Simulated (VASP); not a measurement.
All values below come from PBEsol GGA, VASP's PBE PAW potentials (set 64) (plane waves; VASP 6.6.1).

VASP ran on this input.

### KPOINTS
```
k-points along high-symmetry lines
15
Line-mode
Reciprocal
  0.000000   0.000000   0.000000 ! GAMMA
  0.500000  -0.500000   0.500000 ! H

  0.500000  -0.500000   0.500000 ! H
  0.000000   0.000000   0.500000 ! N

  0.000000   0.000000   0.500000 ! N
  0.000000   0.000000   0.000000 ! GAMMA

  0.000000   0.000000   0.000000 ! GAMMA
  0.250000   0.250000   0.250000 ! P

  0.250000   0.250000   0.250000 ! P
  0.500000  -0.500000   0.500000 ! H

  0.250000   0.250000   0.250000 ! P
  0.000000   0.000000   0.500000 ! N
```

INCAR:
```
ALGO = Normal
EDIFF = 1E-7
ENCUT = 400
GGA = PS
ICHARG = 11
ISMEAR = 0
LASPH = .TRUE.
LCHARG = .FALSE.
LMAXMIX = 6
LORBIT = 11
LREAL = .FALSE.
LWAVE = .FALSE.
NELM = 100
PREC = Accurate
SIGMA = 0.05
SYSTEM = Tm
```

### POSCAR
```
Tm
1
   -1.9332291063     1.9332291063     1.9332291063
    1.9332291063    -1.9332291063     1.9332291063
    1.9332291063     1.9332291063    -1.9332291063
Tm
1
Direct
  0.0000000000   0.0000000000   0.0000000000
```

POTCAR, in this order: Tm_3 (PBE.64 set). Program: vasp_std. Read from the step before: CHGCAR.

The run wrote:

**OSZICAR**
```
       N       E                     dE             d eps       ncg     rms          rms(c)
DAV:   1     0.439496652156E+01    0.43950E+01   -0.42323E+03  1536   0.804E+02
DAV:   2    -0.504939263072E+01   -0.94444E+01   -0.88442E+01  1880   0.968E+01
DAV:   3    -0.528795098217E+01   -0.23856E+00   -0.22368E+00  2024   0.103E+01
DAV:   4    -0.529241278260E+01   -0.44618E-02   -0.43286E-02  2144   0.111E+00
DAV:   5    -0.529242016018E+01   -0.73776E-05   -0.73770E-05  2064   0.430E-02
DAV:   6    -0.529242020709E+01   -0.46911E-07   -0.46847E-07  2192   0.197E-03
   1 F= -.52924202E+01 E0= -.52892969E+01  d E =-.624657E-02
```

OUTCAR:
```
 val. band max:        2.9280860313   @ k =   0.1607   0.1607   0.3393

 cond. band min:       2.9665181555   @ k =   0.2679   0.1964   0.2679



 k-point     1 :       0.0000    0.0000    0.0000
  band No.  band energies     occupation
      1     -21.9814      2.00000
      2     -21.9814      2.00000
      3     -21.9814      2.00000
      4      -2.8229      2.00000
      5       5.1031      0.00000
      6       5.1031      0.00000
      7       5.1031      0.00000
      8       7.4454      0.00000

 k-point     2 :       0.0357   -0.0357    0.0357
  band No.  band energies     occupation
      1     -21.9934      2.00000
      2     -21.9867      2.00000
      3     -21.9867      2.00000
      4      -2.7437      2.00000
      5       5.0796      0.00000
      6       5.0796      0.00000
      7       5.1428      0.00000
      8       7.2770      0.00000

 k-point     3 :       0.0714   -0.0714    0.0714
  band No.  band energies     occupation
      1     -22.0277      2.00000
      2     -22.0027      2.00000
      3     -22.0027      2.00000
      4      -2.5097      2.00000
      5       5.0199      0.00000
      6       5.0199      0.00000
      7       5.2612      0.00000
      8       6.8275      0.00000

 k-point     4 :       0.1071   -0.1071    0.1071
  band No.  band energies     occupation
      1     -22.0797      2.00000
      2     -22.0286      2.00000
      3     -22.0286      2.00000
      4      -2.1322      2.00000
      5       4.9516      0.00000
      6       4.9516      0.00000
      7       5.4567      0.00000
      8       6.2100      0.00000

 k-point     5 :       0.1429   -0.1429    0.1429
  band No.  band energies     occupation
      1     -22.1427      2.00000
      2     -22.0632      2.00000
      3     -22.0632      2.00000
      4      -1.6295      2.00000
      5       4.9076      0.00000
      6       4.9076      0.00000
      7       5.5208      0.00000
      8       5.7263      0.00000
...
```

The 4f electrons are frozen in the core of the lanthanide potential, so 4f levels and their magnetism are missing. The crystal is a metal here: the printed band maximum and minimum are only the levels nearest the Fermi level on this path, not the edges of a gap. The density is held fixed in this step, so its total energy and stress have no physical meaning.

The structure was generated: Tm was put into the bcc type (Im-3m), which need not be its known phase. It was relaxed first.
